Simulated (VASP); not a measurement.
Consider the following.

```
CELL_PARAMETERS angstrom
      2.11135     1.21899     6.84320
     -2.11135     1.21899     6.84320
      0.00000    -2.43797     6.84320
ATOMIC_POSITIONS crystal
  Na 0.50000 0.50000 0.50000
  Ce 0.00000 0.00000 0.00000
  Se 0.74563 0.74563 0.74563
  Se 0.25437 0.25437 0.25437
```

All values below come from PBEsol GGA, VASP's PBE PAW potentials (set 64) (plane waves; VASP). Run with 400 eV cut-off, Gaussian smearing of 0.050 eV, potentials Na_pv Ce Se.

The run has a spin-polarised start. Other spin orders were not tried in this run.

Q: Give the spin-up energies of bands 10 to 18 at the high-symmetry points, in eV from the Fermi level.

A: 
```
band      Γ      T     H2      L     S0      F
----  -----  -----  -----  -----  -----  -----
10    -4.95  -4.03  -4.08  -4.60  -4.14  -4.95
11    -3.48  -3.58  -4.08  -3.76  -3.96  -3.64
12    -3.48  -3.41  -3.74  -3.65  -3.79  -3.30
13    -2.18  -3.41  -3.42  -3.44  -3.33  -3.06
14    -2.11  -2.22  -2.89  -2.61  -2.99  -2.59
15    -2.11  -2.22  -2.46  -2.36  -2.48  -2.55
16    -0.11  -0.14  -0.01  -0.01   0.00  -0.04
17     0.34   0.34   0.00   0.10   0.00  -0.01
18     0.34   0.34   0.08   0.14   0.07   0.11
```

Q: Give the spin-down energies of bands 10 to 18 at the high-symmetry points, in eV from the Fermi level.

A: 
```
band      Γ      T     H2      L     S0      F
----  -----  -----  -----  -----  -----  -----
10    -4.90  -3.97  -4.03  -4.54  -4.10  -4.90
11    -3.45  -3.56  -4.03  -3.74  -3.93  -3.60
12    -3.45  -3.38  -3.70  -3.63  -3.74  -3.28
13    -2.13  -3.38  -3.40  -3.42  -3.30  -3.04
14    -2.03  -2.15  -2.85  -2.57  -2.96  -2.56
15    -2.03  -2.15  -2.43  -2.31  -2.46  -2.51
16     0.72   0.72   0.49   0.62   0.49   0.16
17     0.72   0.72   0.61   0.66   0.63   0.61
18     0.86   0.85   0.67   0.71   0.65   0.65
```

It has no gap at this level: it comes out as a metal or semimetal.

The structure comes from a computed database's NaCeSe2 entry (R-3m); how it stands against other phases isn't given here. It was relaxed first.
